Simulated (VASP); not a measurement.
## How a change of volume changes InSb (F-43m)

How do the elastic response and the band edges of InSb follow a change of volume?

Method: PBEsol; plane waves and PAW (In_d, Sb), in the first sound run; inputs show where later runs differ, in VASP 6.6.1.

This is a report of a sequence of runs, with most program output left out.

### 1. Set-up

It takes space group F-43m (No. 216, cubic). Conventional cell: a = 6.479 Å, b = 6.479 Å, c = 6.479 Å, α = 90.00°, β = 90.00°, γ = 90.00°. In has 4 Sb at 2.81 Å nearest. Sb has 4 In at 2.81 Å nearest. Farther neighbours are not listed.

Coordinates:

```
In Sb
1.0
     0.00000    3.23950    3.23950
     3.23950    0.00000    3.23950
     3.23950    3.23950    0.00000
In Sb
1 1
Direct
  0.00000 0.00000 0.00000
  0.25000 0.25000 0.25000
```

### 2. Relax the crystal, PBEsol

The series starts from the cell that this level prefers, so that zero strain is near zero stress.

This step took 2 runs in a row; the last is shown.

Level: PBEsol; plane waves and PAW (In_d, Sb).

Input file INCAR:

```
SYSTEM = InSb
PREC = Accurate
ENCUT = 450
EDIFF = 1E-07
NELM = 120
ISMEAR = 0
SIGMA = 0.02
LREAL = .FALSE.
ALGO = Normal
GGA = PS
NBANDS = 15
LASPH = .TRUE.
LORBIT = 11
LWAVE = .FALSE.
LCHARG = .FALSE.
KPAR = 16
IBRION = 2
NSW = 40
ISIF = 3
EDIFFG = -0.005
POTIM = 0.4
```

Input file POSCAR:

```
InSb
1.0
    0.0000000000      3.2608859926      3.2608859926
    3.2608859926      0.0000000000      3.2608859926
    3.2608859926      3.2608859926      0.0000000000
In Sb
1 1
Direct
    0.0000000000      0.0000000000      0.0000000000
    0.2500000000      0.2500000000      0.2500000000
```

Input file KPOINTS:

```
Automatic mesh
0
Gamma
8 8 8
0 0 0
```

The projector-augmented-wave data sets are In_d and Sb (PBE family, release 64).

Command:

```
$ mpirun -np 16 vasp_std
```

The job ended after 5.8 s (16 MPI ranks of Intel Xeon 6975P-C (Granite Rapids), shared host; peak memory 3.1 GiB; 57 s of CPU time).

This run gave:

| Item | Value |
| --- | --- |
| energy(sigma→0) of the program | -7.6958 eV |
| stress, compression positive | xx, yy, zz 0.00, 0.00, 0.00 GPa |
| volume | 69.348 Å³ |
| ionic steps | 1 |

### 3. Relax at fixed volume, PBEsol

One member in full: the volume is scaled by 0.94, and the cell is held.

Level: PBEsol; plane waves and PAW (In_d, Sb).

Edit INCAR of step 2 so:

```diff
@@ -15,7 +15,8 @@
 LCHARG = .FALSE.
-KPAR = 16
+KPAR = 4
 IBRION = 2
 NSW = 40
-ISIF = 3
-EDIFFG = -0.005
+ISIF = 2
+EDIFFG = -0.004
 POTIM = 0.4
+MAXMIX = 40
```

Input file POSCAR:

```
InSb
1.0
    0.0000000000      3.1943186205      3.1943186205
    3.1943186205      0.0000000000      3.1943186205
    3.1943186205      3.1943186205      0.0000000000
In Sb
1 1
Direct
    0.0000000000      0.0000000000      0.0000000000
    0.2500000000      0.2500000000      0.2500000000
```

KPOINTS is that of step 2.

Command:

```
$ mpirun -np 4 vasp_std
```

Run time: 6.8 s. Hardware: 4 MPI ranks; peak memory 0.71 GiB.

This run gave:

```
energy(sigma→0) of the program : -7.6581 eV
stress, compression positive   : xx, yy, zz 3.08, 3.08, 3.08 GPa
ionic steps                    : 1
```

### 4. Band edges, TB-mBJ with spin-orbit coupling

Short lines in KPOINTS_OPT sample the zone centre along and across the axis, for masses, and the other valleys.

Level: TB-mBJ, spin-orbit coupling; plane waves and PAW (In_d, Sb).

Input file INCAR:

```
SYSTEM = InSb
PREC = Accurate
ENCUT = 450
EDIFF = 1E-06
NELM = 150
ISMEAR = 0
SIGMA = 0.02
LREAL = .FALSE.
ALGO = Normal
METAGGA = MBJ
LASPH = .TRUE.
LNONCOLLINEAR = .TRUE.
MAGMOM = 0 0 0 0 0 0
NBANDS = 28
GGA_COMPAT = .FALSE.
LSORBIT = .TRUE.
LWAVE = .FALSE.
LCHARG = .FALSE.
KPAR = 4
```

POSCAR is that of step 3.

Input file KPOINTS:

```
Automatic mesh
0
Gamma
6 6 6
0 0 0
```

Input file KPOINTS_OPT:

```
Line mode
6
Line-mode
Reciprocal
  0.00000000   0.00000000   0.00000000
  0.02541958   0.02541958   0.00000000

  0.00000000   0.00000000   0.00000000
 -0.00000000  -0.02541958  -0.02541958

  0.31000000   0.31000000   0.00000000
  0.50000000   0.50000000   0.00000000

  0.00000000   0.31000000   0.31000000
  0.00000000   0.50000000   0.50000000

  0.45000000   0.45000000   0.45000000
  0.50000000   0.50000000   0.50000000

  0.45000000   0.00000000   0.00000000
  0.50000000   0.00000000   0.00000000

  0.42500000   0.42500000   0.00000000
  0.42500000   0.45041958   0.02541958

  0.50000000   0.50000000   0.50000000
  0.48202564   0.51797436   0.50000000
```

Command:

```
$ mpirun -np 4 vasp_ncl
```

Run time: 1.7 min. Hardware: 4 MPI ranks; peak memory 1.6 GiB; 4.7 min of CPU time.

### 5. Band edges, r2SCAN

Level: r2SCAN; plane waves and PAW (In_d, Sb).

Input file INCAR:

```
SYSTEM = InSb
PREC = Accurate
ENCUT = 450
EDIFF = 1E-06
NELM = 100
ISMEAR = 0
SIGMA = 0.02
LREAL = .FALSE.
ALGO = Normal
METAGGA = R2SCAN
LASPH = .TRUE.
NBANDS = 14
LWAVE = .FALSE.
LCHARG = .FALSE.
KPAR = 4
```

POSCAR is that of step 4.

KPOINTS is that of step 4.

KPOINTS_OPT is that of step 4.

Command:

```
$ mpirun -np 4 vasp_std
```

Wall time 15 s (4 MPI ranks); peak memory 0.73 GiB.

This run gave:

- energy(sigma→0) of the program: -48.6848 eV
- stress, compression positive: xx, yy, zz 4.12, 4.12, 4.12 GPa

The run ends at a pressure of 4.12 GPa.

### 6. Band edges, HSE06

Level: HSE06; plane waves and PAW (In_d, Sb).

Edit INCAR of step 5 so:

```diff
@@ -9,5 +9,9 @@
 ALGO = Normal
-METAGGA = R2SCAN
+LHFCALC = .TRUE.
+AEXX = 0.25
+GGA = PE
+HFSCREEN = 0.2
 LASPH = .TRUE.
 NBANDS = 14
+PRECFOCK = Fast
 LWAVE = .FALSE.
```

POSCAR is that of step 5.

Input file KPOINTS:

```
Automatic mesh
0
Gamma
4 4 4
0 0 0
```

KPOINTS_OPT is that of step 5.

Command:

```
$ mpirun -np 4 vasp_std
```

The job ended after 2.3 min (4 MPI ranks; peak memory 1.1 GiB).

This run gave:

| Quantity | Value |
| --- | --- |
| energy(sigma→0) of the program | -8.3221 eV |

### 7. The whole series

Hybrid runs start from orbitals of a short PBEsol run, not shown.

The other members went through these steps as far as the tables show, with the same cutoff and, step by step, the same mesh; 42 runs are not shown. The session took 2.6 core hours (wall time by ranks) on a shared machine.

| volume over the relaxed volume | volume (Å³/atom) | pressure (GPa) | energy above the unstrained row (meV/atom) |
| --- | --- | --- | --- |
| 0.940 | 32.594 | 3.076 | 18.877 |
| 0.955 | 33.114 | 2.207 | 10.309 |
| 0.970 | 33.634 | 1.406 | 4.452 |
| 0.985 | 34.154 | 0.673 | 1.086 |
| 1 | 34.674 | -0.004 | 0.000 |
| 1.015 | 35.194 | -0.618 | 1.003 |
| 1.030 | 35.715 | -1.182 | 3.918 |
| 1.045 | 36.235 | -1.694 | 8.582 |
| 1.060 | 36.755 | -2.163 | 14.836 |

A cubic of the pressure in ln(V/V₀) through all rows has the slope −B at V₀: B = 43 GPa, and its curvature gives B′ = 4.9.

Band edges at TB-mBJ with spin-orbit coupling, counted from the valence-band top at Γ, spin-orbit pairs averaged:

| volume over the relaxed volume | gap (eV) | conduction band at Γ (eV) | Δ or X valley along z (eV) | L valley along [111] (eV) | second valence level below the top (eV) | third valence level below the top (eV) |
| --- | --- | --- | --- | --- | --- | --- |
| 0.940 | 0.531 | 0.531 | 1.383 | 0.915 | 0.000 | 0.713 |
| 0.955 | 0.438 | 0.438 | 1.408 | 0.888 | 0.000 | 0.707 |
| 0.970 | 0.347 | 0.347 | 1.431 | 0.862 | 0.000 | 0.702 |
| 0.985 | 0.257 | 0.257 | 1.452 | 0.836 | 0.000 | 0.697 |
| 1 | 0.170 | 0.170 | 1.471 | 0.811 | 0.000 | 0.692 |
| 1.015 | 0.085 | 0.085 | 1.489 | 0.787 | 0.000 | 0.688 |

Band edges at r2SCAN, counted from the valence-band top at Γ:

| volume over the relaxed volume | gap (eV) | conduction band at Γ (eV) | Δ or X valley along z (eV) | L valley along [111] (eV) | second valence level below the top (eV) | third valence level below the top (eV) |
| --- | --- | --- | --- | --- | --- | --- |
| 0.940 | 0.501 | 0.502 | 1.367 | 0.920 | 0.000 | 0.000 |
| 0.955 | 0.402 | 0.402 | 1.390 | 0.887 | 0.000 | 0.000 |
| 0.970 | 0.304 | 0.305 | 1.410 | 0.856 | 0.000 | 0.000 |
| 0.985 | 0.208 | 0.209 | 1.429 | 0.825 | 0.000 | 0.000 |
| 1 | 0.116 | 0.116 | 1.446 | 0.794 | 0.000 | 0.000 |

Conduction masses, in electron masses (the axis is [001]):

| volume over the relaxed volume | L [111] mass, longitudinal | L [111] mass, transverse along [1-10] |
| --- | --- | --- |
| 0.940 | 1.743 | 0.097 |
| 0.955 | 1.754 | 0.096 |
| 0.970 | 1.757 | 0.096 |
| 0.985 | 1.715 | 0.095 |
| 1 | 1.749 | 0.094 |

Band edges at HSE06, counted from the valence-band top at Γ, with one row partly withheld:

| volume over the relaxed volume | gap (eV) | conduction band at Γ (eV) | Δ or X valley along z (eV) | L valley along [111] (eV) | second valence level below the top (eV) | third valence level below the top (eV) |
| --- | --- | --- | --- | --- | --- | --- |
| 0.940 | 0.865 | 0.865 | 1.750 | 1.304 | 0.000 | 0.000 |
| 0.955 | 0.757 | 0.757 | 1.772 | 1.268 | 0.000 | 0.000 |
| 0.970 | 0.652 | 0.652 | 1.792 | 1.232 | 0.000 | 0.000 |
| 0.985 | 0.549 | 0.549 | 1.810 | 1.196 | 0.000 | 0.000 |
| 1 | 0.449 | 0.449 | 1.826 | 1.162 | 0.000 | 0.000 |
| 1.015 | 0.350 | 0.350 | 1.841 | 1.129 | 0.000 | 0.000 |
| 1.030 | ? | ? | 1.855 | 1.095 | 0.000 | 0.000 |
| 1.045 | 0.158 | 0.158 | 1.866 | 1.063 | 0.000 | 0.000 |
| 1.060 | 0.063 | 0.063 | 1.876 | 1.031 | 0.000 | 0.000 |

### 8. A fit to the known rows

The quantity to fit is the conduction level at Γ above the mean of the three top valence levels at HSE06: 0.865, 0.757, 0.652, 0.549, 0.449, 0.350, 0.158, 0.063 eV in the rows shown.

Fitting a parabola to the 8 known rows (u: logarithm of the volume ratio) gives E = 0.9856 u² − 6.663 u + 0.4486 in eV; the residuals are 3.5e-4 eV r.m.s.

For the withheld row, u = 0.02956, the fit gives 0.2525 eV.

### 9. Checking the prediction

The calculation gives 0.2523 eV, so the prediction is 0.0002 eV too high.

### 10. Results

```yaml
bulk_modulus: 43 GPa
gap_of_the_unstrained_cell_tb_mbj_with_spin_orbit_coupling: 0.17 eV
gap_of_the_unstrained_cell_r2scan: 0.12 eV
gap_of_the_unstrained_cell_hse06: 0.45 eV
de_d_ln_v_of_the_conduction_level_at_gamma_above_the_mean_of_the_three_top_valence_levels_hse06: -6.66 eV
error_of_the_predicted_row: 0.2 meV
```

What this shows: At TB-mBJ with spin-orbit coupling the lowest conduction valley is Γ throughout, and the gap runs between 0.09 and 0.53 eV. At r2SCAN the lowest conduction valley is Γ throughout, and the gap runs between 0.12 and 0.50 eV. At HSE06 the lowest conduction valley is Γ throughout, and the gap runs between 0.06 and 0.86 eV. At TB-mBJ with spin-orbit coupling the gap falls under 0.05 eV in some or all rows, where bands may have changed order, so 3 rows at and beyond those points are left out of its table. At r2SCAN the gap falls under 0.05 eV in some or all rows, where bands may have changed order, so 4 rows at and beyond those points are left out of its table. The gap at PBEsol is under 0.05 eV in some or all rows and is left out; the elastic columns come from such cells and can be uneven. Hole masses are left out throughout, since the top bands are degenerate or cross in many series; of conduction masses, those of the Γ, L and (for Si and Ge under (001) strain) Δ valleys are kept where they change by under an eighth between rows. TB-mBJ is a potential fitted for gaps; it has no energy functional, so its total energies and forces mean nothing, and its bands tend to come out too narrow. r2SCAN opens gaps somewhat over GGA but leaves them below measured values as a rule. HSE06 ran on a coarser mesh than the semilocal levels. Spin-orbit coupling is left out at r2SCAN and HSE06, so the valence splittings there lack it. Δ or X levels are the lowest on their line, refined by a parabola unless they lie at X; the gap is read from all points sampled and can differ from the lowest valley by some meV, or by tens of meV where strain moves the valence top off Γ. Temperature, zero-point motion and excitons are left out.

[Lines on the potential files, build, host, timing and source positions are cut from VASP's logs without a mark.]

[Logs are printed without paths, hosts, clocks, repeated set-up lines and the standing remarks that a program may print on its own settings, such as how far it seeks lower states.]

[Hosts, paths, dates, database ids (printed as entryN), source tags and the programs' standing remarks are cut or masked in the printed files.]

[In band tables of VASP the shares of atoms and orbitals are scaled to a sum of 1 inside the atoms' spheres.]
